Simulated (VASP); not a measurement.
Method: PBE GGA, VASP's PBE PAW potentials (set 64) (plane waves; VASP).

Input for VASP

File KPOINTS:
```
Automatic mesh
0
Gamma
4 4 1
0 0 0
```

### INCAR
```
LASPH  =  .TRUE.   ! aspherical one-centre terms
SYSTEM  =  Ge on Ti
ISMEAR  =  1   ! Methfessel-Paxton
ENCUT  =  350
SYMPREC  =  1E-4
LREAL  =  Auto   ! projection in real space or not
NELMIN  =  4
GGA  =  PE   ! PBE
LVHAR  =  .TRUE.
EDIFF  =  1E-6   ! SCF stop (eV)
LMAXMIX  =  4
PREC  =  Normal
SIGMA  =  0.1   ! width (eV)
LCHARG  =  .FALSE.
IDIPOL  =  3
ALGO  =  Normal
LWAVE  =  .FALSE.
LORBIT  =  11   ! lm-projected
NELM  =  100   ! most electronic steps
LDIPOL  =  .TRUE.
DIPOL  =  0.5 0.5 0.5
```

### POSCAR
```
Ge on Ti
1.0
  8.0016200000   0.0000000000   0.0000000000
 -4.0008100000   6.9296060000   0.0000000000
  0.0000000000   0.0000000000  31.5699580000
Ti Ge
28 24
Cartesian
  1.6901599805   0.4151443044   7.8548837859
  1.8233118255   0.4375540071  12.0691629883
  0.4861781391   1.7325936912   9.9057824461
  0.5311743438   1.7040833733  14.0551545347
  1.1055423122   3.2251231992   7.7085752307
  1.2111812601   3.5466971682  12.1350106627
 -0.0000040008   4.6197396432   9.7566351929
 -0.0000040008   4.6197396432  14.4351747345
  0.6550001463   6.2744721006   7.7085752307
  0.3236894374   6.2051711275  12.1350106627
  3.5888315601   0.7278579295   9.7647337995
  3.5227574680   0.6470636775  14.4162851500
  4.0008140008   2.3098663568   7.5547082876
  4.0008140008   2.3098663568  12.1900048603
  2.8367376947   3.4576578202   9.7647337995
  2.7998048641   3.5552767869  14.4162851500
  3.5152555335   5.2583124087   7.8548837859
  3.4680869834   5.1317946802  12.0691629883
  2.2572507379   6.4843517620   9.9057824461
  2.2594432958   6.5375747762  14.0551545347
  6.7970144860   1.2561492869   7.8548837859
  6.7110311911   1.3602573127  12.0691629883
  5.5768607453   2.7440902503   9.7647337995
  5.6798676679   2.7272655356  14.4162851500
 -1.7605424573   4.3596166995   7.7085752307
 -1.5348706988   4.1073437050  12.1350106627
 -2.7434288771   5.6422665468   9.9057824461
 -2.7906176397   5.6175538504  14.0551545347
  2.0498591916   3.4993085074  17.6584957992
  0.0481582185   2.5507058784  16.4718048218
 -0.0000040008   4.6197396432  20.9506293806
  2.0288745403   3.4451445927  20.1834674456
  0.0174489211   2.2947379882  24.3183295079
 -0.0000040008   4.6197396432  23.5108884485
  3.9462002574   0.0255758314  17.6584957992
 -1.8159049583   5.6125468214  16.4718048218
  1.8887890095   1.0784953085  20.8893965300
  4.0035999108   0.0344845474  20.1834674456
 -2.0222250113   5.7671257974  24.3183295079
  2.0053317623   1.1365243585  23.4598641700
  6.0063705510   3.4047216612  17.6584957992
  4.0008140008   2.3098663568  16.5586609331
  3.9904118544   4.7546191263  20.8893965300
  5.9699555500   3.4499768592  20.1834674456
  4.0008140008   2.3098663568  24.2986626427
  3.9823951117   4.6246756196  23.4598641700
  0.0000000000   0.0000000000  16.1567311667
  1.7677587423   5.6959523706  16.4718048218
  6.1232171336   1.0964984948  20.8893965300
  0.0000000000   0.0000000000  19.6747061536
  2.0047880926   5.7973412848  24.3183295079
  6.0146911248   1.1684129508  23.4598641700
```

POTCAR, in this order: Ti Ge (PBE.64 set). Program: vasp_std. Read from the step before: WAVECAR.

The resulting files:

File OSZICAR:
```
       N       E                     dE             d eps       ncg     rms          rms(c)
DAV:   1    -0.313482892099E+03   -0.31348E+03   -0.51427E-02  1896   0.382E-01    0.698E-01
DAV:   2    -0.327725837868E+03   -0.14243E+02   -0.28953E+01  1962   0.138E+01    0.165E+01
DAV:   3    -0.313893206076E+03    0.13833E+02   -0.13944E+01  1984   0.139E+01    0.441E+00
DAV:   4    -0.313339374168E+03    0.55383E+00   -0.24106E+00  1736   0.346E+00    0.150E+00
DAV:   5    -0.313451083193E+03   -0.11171E+00   -0.11202E+00  1496   0.147E+00    0.470E-01
DAV:   6    -0.313474632581E+03   -0.23549E-01   -0.26984E-01  1536   0.725E-01    0.571E-01
DAV:   7    -0.313468381158E+03    0.62514E-02   -0.46605E-02  1552   0.419E-01    0.222E-01
DAV:   8    -0.313467946231E+03    0.43493E-03   -0.41678E-03  1592   0.120E-01    0.164E-01
DAV:   9    -0.313467747565E+03    0.19867E-03   -0.91445E-04  1560   0.715E-02    0.144E-01
DAV:  10    -0.313467246773E+03    0.50079E-03   -0.12999E-03  1896   0.626E-02    0.808E-02
DAV:  11    -0.313467173986E+03    0.72787E-04   -0.21668E-04  1488   0.327E-02    0.521E-02
DAV:  12    -0.313467162966E+03    0.11020E-04   -0.12427E-05  1496   0.768E-03    0.488E-02
DAV:  13    -0.313467129571E+03    0.33396E-04   -0.13225E-05  1448   0.870E-03    0.411E-02
DAV:  14    -0.313467115127E+03    0.14444E-04   -0.79426E-05  1496   0.201E-02    0.402E-02
DAV:  15    -0.313467067119E+03    0.48008E-04   -0.10855E-04  1536   0.244E-02    0.227E-02
DAV:  16    -0.313467060934E+03    0.61848E-05   -0.33227E-05  1360   0.114E-02    0.163E-02
DAV:  17    -0.313467064308E+03   -0.33735E-05   -0.14473E-05  1200   0.771E-03    0.158E-02
DAV:  18    -0.313467064060E+03    0.24805E-06   -0.78401E-06  1248   0.684E-03
   1 F= -.31346706E+03 E0= -.31346559E+03  d E =-.442718E-02
```

### OUTCAR
```
------------------------ aborting loop because EDIFF is reached ----------------------------------------
  FORCE on cell =-STRESS in cart. coord.  units (eV):
  Direction    XX          YY          ZZ          XY          YZ          ZX
  --------------------------------------------------------------------------------------
  Total      -10.1982524    -10.1982519      0.4953174      0.0000012     -0.0000000     -0.0000000
  in kB       -9.3341735     -9.3341730      0.4533501      0.0000011     -0.0000000     -0.0000000
  external PRESSURE =      -6.0716655 kB  Pullay stress =       0.0000000 kB
  volume of cell :     1750.49
      direct lattice vectors                 reciprocal lattice vectors
     8.001620000  0.000000000  0.000000000     0.124974693  0.072154174  0.000000000
    -4.000810000  6.929606000  0.000000000     0.000000000  0.144308349  0.000000000
     0.000000000  0.000000000 31.569958000     0.000000000  0.000000000  0.031675684
 POSITION                                       TOTAL-FORCE (eV/Angst)
 -----------------------------------------------------------------------------------
      1.69016      0.41514      7.85488         0.009664      0.001815     -0.029250
      1.82331      0.43755     12.06916        -0.004621     -0.001365      0.014343
      0.48618      1.73259      9.90578         0.007937      0.018766      0.001936
      0.53117      1.70408     14.05515        -0.002269      0.023562     -0.011570
      1.10554      3.22512      7.70858        -0.005806      0.011764     -0.001248
      1.21118      3.54670     12.13501         0.012312     -0.000596      0.002845
     -0.00000      4.61974      9.75664         0.000000      0.000000      0.000916
     -0.00000      4.61974     14.43517         0.000000      0.000000     -0.014738
      0.65500      6.27447      7.70858        -0.007285     -0.010910     -0.001248
      0.32369      6.20517     12.13501        -0.005640      0.010960      0.002845
      3.58883      0.72786      9.76473         0.007269      0.010255      0.012794
      3.52276      0.64706     14.41629        -0.004842     -0.006855     -0.012711
      4.00081      2.30987      7.55471         0.000000      0.000000      0.018106
      4.00081      2.30987     12.19000         0.000000      0.000000      0.007392
      2.83674      3.45766      9.76473         0.005246     -0.011423      0.012794
      2.79980      3.55528     14.41629        -0.003515      0.007621     -0.012711
      3.51526      5.25831      7.85488        -0.003260     -0.009277     -0.029250
      3.46809      5.13179     12.06916         0.001128      0.004685      0.014343
      2.25725      6.48435      9.90578        -0.020221     -0.002510      0.001936
      2.25944      6.53757     14.05515        -0.019271     -0.013746     -0.011570
      6.79701      1.25615      7.85488        -0.006404      0.007462     -0.029250
      6.71103      1.36026     12.06916         0.003493     -0.003320      0.014343
      5.57686      2.74409      9.76473        -0.012516      0.001168      0.012794
      5.67987      2.72727     14.41629         0.008357     -0.000766     -0.012711
     -1.76054      4.35962      7.70858         0.013091     -0.000854     -0.001248
     -1.53487      4.10734     12.13501        -0.006672     -0.010364      0.002845
     -2.74343      5.64227      9.90578         0.012284     -0.016257      0.001936
     -2.79062      5.61755     14.05515         0.021540     -0.009816     -0.011570
      2.04986      3.49931     17.65850        -0.019589     -0.004971      0.014500
      0.04816      2.55071     16.47180         0.011043     -0.011896     -0.004311
     -0.00000      4.61974     20.95063         0.000000      0.000000      0.010228
      2.02887      3.44514     20.18347         0.010601     -0.031257     -0.010151
      0.01745      2.29474     24.31833        -0.005652     -0.005606     -0.018613
     -0.00000      4.61974     23.51089         0.000000      0.000000      0.018107
      3.94620      0.02558     17.65850         0.014099     -0.014479      0.014500
     -1.81590      5.61255     16.47180        -0.015823     -0.003615     -0.004311
      1.88879      1.07850     20.88940        -0.034502      0.022088     -0.020756
      4.00360      0.03448     20.18347         0.021769      0.024810     -0.010151
     -2.02223      5.76713     24.31833        -0.002029      0.007698     -0.018613
      2.00533      1.13652     23.45986         0.022525      0.020604      0.016098
      6.00637      3.40472     17.65850         0.005489      0.019450      0.014500
      4.00081      2.30987     16.55866         0.000000      0.000000      0.008797
      3.99041      4.75462     20.88940         0.036380      0.018836     -0.020756
      5.96996      3.44998     20.18347        -0.032370      0.006448     -0.010151
      4.00081      2.30987     24.29866         0.000000      0.000000      0.077594
      3.98240      4.62468     23.45986         0.006581     -0.029810      0.016098
      0.00000      0.00000     16.15673         0.000000      0.000000      0.014801
      1.76776      5.69595     16.47180         0.004781      0.015511     -0.004311
      6.12322      1.09650     20.88940        -0.001877     -0.040924     -0.020756
      0.00000      0.00000     19.67471         0.000000      0.000000     -0.002919
      2.00479      5.79734     24.31833         0.007681     -0.002092     -0.018613
      6.01469      1.16841     23.45986        -0.029106      0.009206      0.016098
 -----------------------------------------------------------------------------------
    total drift:                                0.000134     -0.000082      0.016025
  FREE ENERGIE OF THE ION-ELECTRON SYSTEM (eV)
  ---------------------------------------------------
  free  energy   TOTEN  =      -313.4670640596 eV

  energy  without entropy=     -313.4626368823  energy(sigma->0) =     -313.46558833

 total charge

# of ion       s       p       d       tot
------------------------------------------
    1        0.541   0.434   2.353   3.328
    2        0.538   0.568   2.376   3.482
    3        0.543   0.587   2.378   3.508
    4        0.501   0.580   2.412   3.493
    5        0.543   0.408   2.349   3.300
    6        0.551   0.618   2.387   3.556
    7        0.557   0.617   2.389   3.563
    8        0.497   0.558   2.337   3.392
    9        0.543   0.408   2.349   3.300
   10        0.551   0.618   2.387   3.556
   11        0.553   0.613   2.398   3.564
   12        0.489   0.503   2.305   3.297
   13        0.540   0.410   2.330   3.280
   14        0.541   0.609   2.328   3.478
   15        0.553   0.613   2.398   3.564
   16        0.489   0.503   2.305   3.297
   17        0.541   0.434   2.353   3.328
   18        0.538   0.568   2.376   3.482
   19        0.543   0.587   2.378   3.508
   20        0.501   0.580   2.412   3.493
   21        0.541   0.434   2.353   3.328
   22        0.538   0.568   2.376   3.482
   23        0.553   0.613   2.398   3.564
   24        0.489   0.503   2.305   3.297
   25        0.543   0.408   2.349   3.300
   26        0.551   0.618   2.387   3.556
   27        0.543   0.587   2.378   3.508
   28        0.501   0.580   2.412   3.493
   29        1.175   1.123   0.057   2.355
   30        1.149   1.197   0.057   2.402
   31        1.152   1.183   0.057   2.392
   32        1.152   1.203   0.056   2.412
...
```
(Selected blocks of OUTCAR.)

This is a single-point run with the atoms held fixed: the electronic loop converged, and forces of up to 0.078 eV/Å remain.

The cell is a stack of two materials strained to share one in-plane lattice.
